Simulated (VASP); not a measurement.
A 63-atom supercell of Si (diamond) holds N on the Si site with a neighbouring Si vacancy in charge state +1. Its atoms are relaxed twice with PBE, once without spin polarisation (0 μB) and once with the total moment held at 2 μB; the energies compared are single-point HSE06 values at these two geometries. Level of theory: HSE06 screened hybrid, VASP's PBE PAW potentials (set 64) (plane waves; VASP 6.6.1). Numerical set-up: PREC = Normal, LREAL = Auto, ISYM = 0, NELECT = 252.0, EDIFF = 1E-5, 400 eV cut-off, 1×1×1 Γ-centred mesh, Gaussian smearing of 0.050 eV, potentials Si N.

The cell is charged, with a uniform compensating background. The supercell is sampled at Γ alone, which is coarse: total energies, pressure and levels can be off, energies of defects by several tenths of an eV.

Question: Which spin state lies lower, and by how much?

Answer: The state with 0 μB lies lower, by 0.56 eV.

The cell is a supercell with a defect, built from Si (diamond). The cell's shape comes from a PBE relaxation.
